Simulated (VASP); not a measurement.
Method: PBE GGA, VASP's PBE PAW potentials (set 64) (plane waves; VASP).

The input files of a VASP run:

### POSCAR
```
AlB2
1
    1.5050000000    -2.6067360000     0.0000000000
    1.5050000000     2.6067360000     0.0000000000
    0.0000000000     0.0000000000     3.2600000000
Al B
1 2
Direct
  0.0000000000   0.0000000000   0.0000000000
  0.3333330000   0.6666670000   0.5000000000
  0.6666670000   0.3333330000   0.5000000000
```

KPOINTS:
```
Automatic mesh
0
Gamma
11 11 9
0 0 0
```

**INCAR**
```
ALGO = Normal
EDIFF = 1E-6
ENCUT = 575
GGA = PE
ISIF = 2
ISMEAR = 1
LASPH = .TRUE.
LCHARG = .FALSE.
LREAL = .FALSE.
LWAVE = .FALSE.
NELM = 100
PREC = Accurate
SIGMA = 0.1
SYSTEM = AlB2
```

POTCAR, in this order: Al B (PBE.64 set). Program: vasp_std.

What will the output report for the number of irreducible k-points (NKPTS), number of bands (NBANDS), largest plane-wave count, number of space-group operations, FFT grid (NGX, NGY, NGZ)?

| Item | Value |
|---|---|
| number of irreducible k-points (NKPTS) | 80 |
| number of bands (NBANDS) | 8 |
| largest plane-wave count | 816 |
| number of space-group operations | 24 |
| FFT grid (NGX, NGY, NGZ) | 24 × 24 × 28 |

The compound is AlB2 in the AlB2 type structure. The cell was not relaxed at this level. The run is one of a series of settings (ENCUT = 575 against the base run), some of them coarse on purpose. The electron count is odd and the run is not spin-polarised, which forces a metal.
